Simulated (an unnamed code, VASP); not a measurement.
# As: VASP beside the unnamed code, part 2 of 2

Aim: how closely do two programs agree when they are given the same cell, functional and k mesh? The cell is taken from a series of runs on this material, whose earlier steps may have relaxed, scaled, displaced or heated it; both programs get it as it stands.

VASP 6.6.1 and the unnamed code.

So far: Starting point; VASP: zone-centre phonons, PBE, pair 1; the unnamed code: zone-centre phonons, PBE, pair 1; Side by side.

### 5. The unnamed code: zone-centre phonons, PBE, pair 2

Level of this step: the unnamed code beside VASP: Kohn-Sham DFT, plane waves, PBE (unnamed code).

Second derivatives magnify differences that forces hide, and they need a tight electronic threshold.

The cell is taken from a series of runs on this material, whose earlier steps may have relaxed, scaled, displaced or heated it; both programs get it as it stands.

The input, input.yaml:

```yaml
crystal:
  lattice:
    - [3.7144259022, 0.0, 0.0]
    - [-1.8572129511, 3.1230943609, 0.0]
    - [0.0, 0.0, 26.58]
  atoms:
    - { symbol: As, position: [0.3323928037, 0.6647856073, 0.4021126941] }
    - { symbol: As, position: [0.6676071963, 0.3352143927, 0.3503327536] }
  periodic: [true, true, false]
kpoints:
  mp_grid: { grid: [9, 9, 1] }
hamiltonian:
  xc: pbe
  pseudopotentials: { kind: paw, paw: { folder: soft_1 } }
scf:
  occupations: { method: fixed }
output:
  eigenvalues: true
phonons:
  method: dfpt
```

Launch:

```bash
$ dft run input.yaml --threads 4 --pin off --max-ram 16384MiB --backend cpu --events-out ev --progress --plain --runs-dir out
```

Numbers of over 12 decimals in the logs are rounded to 6 here.

The program printed:

```text
[...]
Crystal: 2 atoms, lattice volume = 308.341 Å³
Basis set: ecut = 420 eV, 5973 PW (Γ), exchange–correlation on 50×50×360 points (8 copies of the dense FFT grid, shifted against one another)
Bands: 19, of which v1, the nominal top of the filled ones, is band 15 counted from 1 (14 counted from 0)
Symmetry: 4 space group operations
[...]
k-point 2: bands = [... 11 lower, -12.6155, -8.1930, -6.6349, -5.6642, -3.7142, -1.2644, -1.1199, 0.1831]
  k-point 24: bands = [... 11 lower, -13.6643, -8.6018, -8.4192, -6.1436, -2.3699, -2.1549, -0.5659, 1.5116]
[...]
ASR residual: 1.985e-4 → 0.000e0 eV/Å²; symmetrization residual: 7.817e-6 eV/Å²
[...]
ASR residual per site (eV/Å²): 1.94e-4 1.99e-4
  Γ frequencies (cm⁻¹): 0.00 0.00 0.00 226.76 233.32 297.05
[...]
[key lines of the parts left out:]
SCF converged after 8 iterations
Free energy (F): -9712.264526 eV
Fermi energy:    -5.421515 eV
```

It took 19 s on 4 threads of Intel Xeon Platinum 8488C (Sapphire Rapids), shared host; peak memory 0.98 GiB.

### 6. VASP: zone-centre phonons, PBE, pair 2

The same cell, functional and mesh now go to VASP, with its own data sets.

The input, INCAR:

```
SYSTEM = As
PREC = Accurate
ENCUT = 500
EDIFF = 1E-08
NELM = 120
ISMEAR = 0
SIGMA = 0.01
LREAL = .FALSE.
ALGO = Normal
GGA = PE
NBANDS = 11
LORBIT = 11
LWAVE = .FALSE.
LCHARG = .FALSE.
ISIF = 2
IBRION = 8
LASPH = .TRUE.
GGA_COMPAT = .FALSE.
EFERMI = MIDGAP
NELMDL = -8
KPAR = 2
```

The input, POSCAR:

```
As
1.0
    3.7144259022      0.0000000000      0.0000000000
   -1.8572129511      3.1230943609      0.0000000000
    0.0000000000      0.0000000000     26.5800000000
As
2
Direct
    0.3323928036      0.6647856074      0.4021126941
    0.6676071964      0.3352143928      0.3503327536
```

The input, KPOINTS:

```
Automatic mesh
0
Gamma
9 9 1
0 0 0
```

The projector-augmented-wave data sets are As (PBE family, release 64).

Launch:

```bash
$ mpirun -np 2 vasp_std
```

The program printed:

```text
[... set-up lines as in an earlier step ...]
 entering main loop
       N       E                     dE             d eps       ncg     rms          rms(c)
DAV:   1     0.625877343887E+02    0.62588E+02   -0.27147E+03   550   0.562E+02
DAV:   2    -0.325575439827E+01   -0.65843E+02   -0.59769E+02   909   0.918E+01
DAV:   3    -0.931490742946E+01   -0.60592E+01   -0.60513E+01   854   0.393E+01
DAV:   4    -0.937364540262E+01   -0.58738E-01   -0.58721E-01   691   0.441E+00
[...]
DAV:  24    -0.931667249337E+01   -0.81007E-07   -0.56647E-10   688   0.692E-05    0.888E-06
DAV:  25    -0.931667250873E+01   -0.15353E-07    0.46755E-10   615   0.247E-05    0.310E-06
DAV:  26    -0.931667251495E+01   -0.62201E-08    0.51719E-10   529   0.134E-05
   1 F= -.93166725E+01 E0= -.93166725E+01  d E =0.000000E+00
 Linear response reoptimize wavefunctions to high precision
DAV:   1    -0.931667251591E+01   -0.95969E-09    0.56003E-10   668   0.454E-06
DAV:   2    -0.931667251587E+01    0.34561E-10    0.56416E-10   433   0.703E-07
 Linear response DOF=           3
 Linear response progress:
[...]
RMM:   9    -0.377875984987E-01   -0.42714E-07   -0.27955E-10  1035   0.647E-05    0.785E-06
RMM:  10    -0.377875829367E-01    0.15562E-07   -0.34266E-10  1074   0.213E-05    0.239E-06
RMM:  11    -0.377875845651E-01   -0.16284E-08   -0.77022E-10  1019   0.666E-06    0.733E-07
 first order change of Fermi-energy  -0.62992E+00
 force on displaced ion       1 direction 2 :  -0.000  -7.665   0.274
 Linear response progress:
  Degree of freedom:   3/  3
       N       E                     dE             d eps       ncg     rms          rms(c)
RMM:   1    -0.664553045196E-01   -0.66455E-01    0.43096E-02  1241   0.107E+00
RMM:   2    -0.650079637686E-01    0.14473E-02   -0.18606E-03   939   0.248E-01    0.852E-02
RMM:   3    -0.645404210413E-01    0.46754E-03   -0.22316E-04   996   0.731E-02    0.508E-02
RMM:   4    -0.642022482016E-01    0.33817E-03   -0.26054E-04  1033   0.731E-02    0.144E-02
[...]
RMM:  16    -0.642743716139E-01   -0.35415E-07    0.19291E-08  1090   0.243E-05    0.611E-06
RMM:  17    -0.642743478416E-01    0.23772E-07    0.18202E-08  1113   0.246E-05    0.213E-06
RMM:  18    -0.642743577211E-01   -0.98795E-08    0.22707E-08  1007   0.722E-06    0.707E-07
 first order change of Fermi-energy   0.30720E+01
 force on displaced ion       1 direction 3 :  -0.000   0.272 -12.384
 Linear response finished
```

From OUTCAR (step 6):

```text
  Total       -0.9505618     -0.1375461      0.1035120      0.0000000     -0.0043525      0.0000000
  in kB       -4.9392289     -0.7147053      0.5378602      0.0000000     -0.0226163      0.0000000
  external PRESSURE =      -1.7053580 kB  Pullay stress =       0.0000000 kB

 POSITION                                       TOTAL-FORCE (eV/Angst)
 -----------------------------------------------------------------------------------
     -0.00000      2.07619     10.68816         0.000000     -0.003098      0.076779
      1.85721      1.04691      9.31184         0.000000      0.003098     -0.076779
 -----------------------------------------------------------------------------------
    total drift:                                0.000000     -0.000000     -0.000000

[... 1 part as in an earlier step ...]

[... 1 further part left out ...]
```

### 7. Side by side

What differs besides the data sets and the points named for the pairs above, as far as they apply: the data sets hold 30 valence electrons in the unnamed code (on its PAW soft_1 files) and 10 in VASP. Total energies have different zeros and are not compared.

Both answers:

| quantity | unnamed code | VASP | difference |
| --- | --- | --- | --- |
| optical mode 1 (cm⁻¹) | 226.8 | 229.0 | -1.00 % |
| optical mode 2 (cm⁻¹) | 233.3 | 235.6 | -0.99 % |
| optical mode 3 (cm⁻¹) | 297.1 | 300.0 | -0.99 % |

Modes are paired by rising frequency, not by their patterns, so a pair may set unlike modes beside each other; they are those without the splitting of longitudinal modes. Where the cell holds vacuum, a pressure given here is an average over it and none of the material.

### 8. VASP: zone-centre phonons, PBE, pair 3

Second derivatives magnify differences that forces hide, and they need a tight electronic threshold.

INCAR is that of step 6.

The input, POSCAR:

```
As
1.0
    3.6062387400      0.0000000000      0.0000000000
   -1.8031193700      3.2167871917      0.0000000000
    0.0000000000      0.0000000000     26.5800000000
As
2
Direct
    0.3341521891      0.6683043782      0.4021132629
    0.6658478109      0.3316956218      0.3503321848
```

KPOINTS is that of step 6.

Launch:

```bash
$ mpirun -np 2 vasp_std
```

The program printed:

```text
[... set-up lines as in an earlier step ...]
 entering main loop
       N       E                     dE             d eps       ncg     rms          rms(c)
DAV:   1     0.623030706555E+02    0.62303E+02   -0.26389E+03   550   0.550E+02
DAV:   2    -0.253687095271E+01   -0.64840E+02   -0.57987E+02   850   0.910E+01
DAV:   3    -0.930666459980E+01   -0.67698E+01   -0.67565E+01   871   0.406E+01
DAV:   4    -0.937329781222E+01   -0.66633E-01   -0.66615E-01   722   0.478E+00
[...]
DAV:  24    -0.931641518358E+01   -0.73439E-07   -0.40023E-10   673   0.636E-05    0.888E-06
DAV:  25    -0.931641520085E+01   -0.17263E-07    0.43146E-10   608   0.273E-05    0.304E-06
DAV:  26    -0.931641520518E+01   -0.43348E-08    0.53193E-10   518   0.109E-05
   1 F= -.93164152E+01 E0= -.93164152E+01  d E =0.000000E+00
 Linear response reoptimize wavefunctions to high precision
DAV:   1    -0.931641520614E+01   -0.95423E-09    0.55724E-10   654   0.500E-06
DAV:   2    -0.931641520613E+01    0.25011E-11    0.56137E-10   437   0.783E-07
 Linear response DOF=           3
 Linear response progress:
[...]
RMM:   9    -0.382043044451E-01   -0.37432E-07   -0.64178E-10  1041   0.676E-05    0.774E-06
RMM:  10    -0.382042854074E-01    0.19038E-07   -0.22079E-10  1073   0.210E-05    0.295E-06
RMM:  11    -0.382042851133E-01    0.29404E-09   -0.77303E-11  1019   0.948E-06    0.137E-06
 first order change of Fermi-energy   0.12452E+01
 force on displaced ion       1 direction 2 :   0.000  -7.233  -0.263
 Linear response progress:
  Degree of freedom:   3/  3
       N       E                     dE             d eps       ncg     rms          rms(c)
RMM:   1    -0.664308300246E-01   -0.66431E-01    0.43184E-02  1240   0.107E+00
RMM:   2    -0.650047281012E-01    0.14261E-02   -0.18564E-03   930   0.247E-01    0.852E-02
RMM:   3    -0.645370967107E-01    0.46763E-03   -0.22624E-04   996   0.731E-02    0.508E-02
RMM:   4    -0.641987229991E-01    0.33837E-03   -0.26555E-04  1031   0.731E-02    0.144E-02
[...]
RMM:  16    -0.642702292310E-01   -0.41094E-07    0.63602E-09  1078   0.246E-05    0.712E-06
RMM:  17    -0.642702067241E-01    0.22507E-07    0.13256E-08  1114   0.256E-05    0.233E-06
RMM:  18    -0.642702165598E-01   -0.98357E-08    0.88522E-09  1004   0.671E-06    0.775E-07
 first order change of Fermi-energy   0.31210E+01
 force on displaced ion       1 direction 3 :  -0.000  -0.266 -12.386
 Linear response finished
```

From OUTCAR (step 8):

```text
  Total       -0.1102684     -0.9757872      0.1035483      0.0000000      0.0043142      0.0000000
  in kB       -0.5729674     -5.0703031      0.5380490      0.0000000      0.0224173      0.0000000
  external PRESSURE =      -1.7017405 kB  Pullay stress =       0.0000000 kB

 POSITION                                       TOTAL-FORCE (eV/Angst)
 -----------------------------------------------------------------------------------
      0.00000      2.14979     10.68817        -0.000000      0.003096      0.076769
      1.80312      1.06699      9.31183         0.000000     -0.003096     -0.076769
 -----------------------------------------------------------------------------------
    total drift:                                0.000000     -0.000000     -0.000000

[... 1 part as in an earlier step ...]

[... 1 further part left out ...]
```

### 9. The unnamed code: zone-centre phonons, PBE, pair 3

The same cell, functional and mesh now go to the unnamed code, which takes its cutoff from its data sets.

The cell is taken from a series of runs on this material, whose earlier steps may have relaxed, scaled, displaced or heated it; both programs get it as it stands.

input.yaml, the sections that differ from step 5:

```yaml
crystal:
  lattice:
    - [3.60623874, 0.0, 0.0]
    - [-1.80311937, 3.2167871917, 0.0]
    - [0.0, 0.0, 26.58]
  atoms:
    - { symbol: As, position: [0.3341521891, 0.6683043782, 0.4021132629] }
    - { symbol: As, position: [0.6658478109, 0.3316956218, 0.3503321848] }
  periodic: [true, true, false]
# kpoints, hamiltonian, scf, output, phonons: as in step 5
```

Launch:

```bash
$ dft run input.yaml --threads 4 --pin off --max-ram 16384MiB --backend cpu --events-out ev --progress --plain --runs-dir out
```

The program printed:

```text
[...]
Crystal: 2 atoms, lattice volume = 308.341 Å³
Basis set: ecut = 420 eV, 6005 PW (Γ), exchange–correlation on 50×50×360 points (8 copies of the dense FFT grid, shifted against one another)
Bands: 19, of which v1, the nominal top of the filled ones, is band 15 counted from 1 (14 counted from 0)
Symmetry: 4 space group operations
[...]
k-point 2: bands = [... 11 lower, -12.6821, -8.3307, -6.2948, -5.7227, -3.4277, -1.2829, -1.0944, 0.1364]
  k-point 24: bands = [... 11 lower, -13.6847, -8.6441, -8.4332, -6.1001, -2.3724, -2.2622, -0.9509, 1.4029]
[...]
ASR residual: 2.068e-4 → 0.000e0 eV/Å²; symmetrization residual: 4.251e-6 eV/Å²
[...]
ASR residual per site (eV/Å²): 2.07e-4 1.87e-4
  Γ frequencies (cm⁻¹): 0.00 0.00 0.00 226.65 233.47 297.03
[...]
[key lines of the parts left out:]
SCF converged after 8 iterations
Free energy (F): -9712.264269 eV
Fermi energy:    -5.419454 eV
```

Run time: 20 s. Hardware: 4 threads of Intel Xeon Platinum 8488C (Sapphire Rapids), shared host; peak memory 0.99 GiB.

### 10. Side by side

What differs besides the data sets and the points named for the pairs above, as far as they apply: the data sets hold 30 valence electrons in the unnamed code (on its PAW soft_1 files) and 10 in VASP. Total energies have different zeros and are not compared.

The two programs side by side:

| quantity | unnamed code | VASP | difference |
| --- | --- | --- | --- |
| optical mode 1 (cm⁻¹) | 226.7 | 228.9 | -1.00 % |
| optical mode 2 (cm⁻¹) | 233.5 | 235.8 | -0.99 % |
| optical mode 3 (cm⁻¹) | 297.0 | 300.0 | -0.99 % |

Modes are paired by rising frequency, not by their patterns, so a pair may set unlike modes beside each other; they are those without the splitting of longitudinal modes. Where the cell holds vacuum, a pressure given here is an average over it and none of the material.

### 11. Summary of results

```yaml
r_m_s_difference_of_the_optical_zone_centre_modes_each_program_s_sorted_by_frequency_zone_centre_phonons_pbe_pair_1: 2.6 cm⁻¹
difference_in_optical_mode_3_zone_centre_phonons_pbe_pair_1: -1.0 %
r_m_s_difference_of_the_optical_zone_centre_modes_each_program_s_sorted_by_frequency_zone_centre_phonons_pbe_pair_2: 2.5 cm⁻¹
difference_in_optical_mode_1_zone_centre_phonons_pbe_pair_2: -1.0 %
r_m_s_difference_of_the_optical_zone_centre_modes_each_program_s_sorted_by_frequency_zone_centre_phonons_pbe_pair_3: 2.6 cm⁻¹
difference_in_optical_mode_1_zone_centre_phonons_pbe_pair_3: -1.0 %
```

The r.m.s. difference of the optical zone-centre modes, each program's sorted by frequency is 2.6 cm⁻¹ (zone-centre phonons, PBE, pair 1). The data sets hold unlike numbers of valence electrons (30 in the unnamed code and 10 in VASP), so part of the differences may come from the potentials. Among the rows given in per cent, the largest difference of the zone-centre phonons, PBE, pair 1 pair is in optical mode 3, -1.0 %. Among the rows given in per cent, the largest difference of the zone-centre phonons, PBE, pair 2 pair is in optical mode 1, -1.0 %. Among the rows given in per cent, the largest difference of the zone-centre phonons, PBE, pair 3 pair is in optical mode 1, -1.0 %. 2 further pairs of this series are not shown here. Such differences can come from data sets, numerical settings and the points named under the comparisons, not from the functional's error against experiment.

[Lines on the potential files, build, host, timing and source positions are cut from VASP's logs without a mark.]

[Logs are printed without paths, hosts, clocks, repeated set-up lines and the standing remarks that a program may print on its own settings, such as how far it seeks lower states.]

[Hosts, paths, dates, database ids (printed as entryN), source tags and the programs' standing remarks are cut or masked in the printed files.]

[VASP runs that did not converge can be left out without a line of their own.]
